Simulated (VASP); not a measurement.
SnSeS: single point with PBE+D3(BJ)

The system is SnSeS, a slab with vacuum.

```
CELL_PARAMETERS angstrom
3.66995 0.00000 0.00000
-1.83498 3.17827 0.00000
0.00000 0.00000 32.00000
ATOMIC_POSITIONS crystal
Sn 0.00000 0.00000 0.50168
S 0.33333 0.66667 0.55126
Se 0.33333 0.66667 0.44707
```

The cell was built by a generator and needn't be a form met in nature.

```yaml
Program: VASP 6.6.1
Task: single point
Functional: PBE
Dispersion: D3(BJ)
Potentials_or_basis: VASP PAW PBE potentials, release 64 (Sn_d, S, Se)
Cutoff: 520 eV
k_mesh: 12 × 12 × 1
Occupations: gaussian, width 0.01 eV
Spin: no spin polarisation
Dipole_correction: yes
Further_INCAR_settings: ALGO = Fast; EDIFF = 1e-06; NBANDS = 20
```

```json
{"Largest force": "0.013 eV/Å", "Band gap on the k mesh": "0.16 eV, indirect (least direct gap 0.61 eV)", "Dispersion energy per atom": "-0.245 eV", "Ionisation potential of the upper face": "5.90 eV"}
```

Forces in eV/Å, atoms in the order of the input:
```
Sn   0.000  0.000  0.013
S    0.000  0.000 -0.008
Se   0.000  0.000 -0.005
```

Levels at points of the mesh, in eV from the valence-band top:
```tsv
k point	band 9	band 10	band 11	band 12	band 13	band 14	band 15	band 16	band 17	band 18
(0.00, 0.00, 0.00)	-1.93	-1.20	-1.20	0.00	0.00	0.61	3.90	4.40	4.40	5.15
(0.50, 0.00, 0.00)	-4.33	-4.08	-2.58	-0.84	-0.69	0.16	2.28	4.18	5.09	6.96
```

It took 4.7 min on 1 thread of Intel(R) Xeon(R) Platinum 8488C (Sapphire Rapids), with other jobs on the host, peak memory 0.56 GiB.

Caveat: spin-orbit coupling is left out, which moves the levels of the heavy elements.
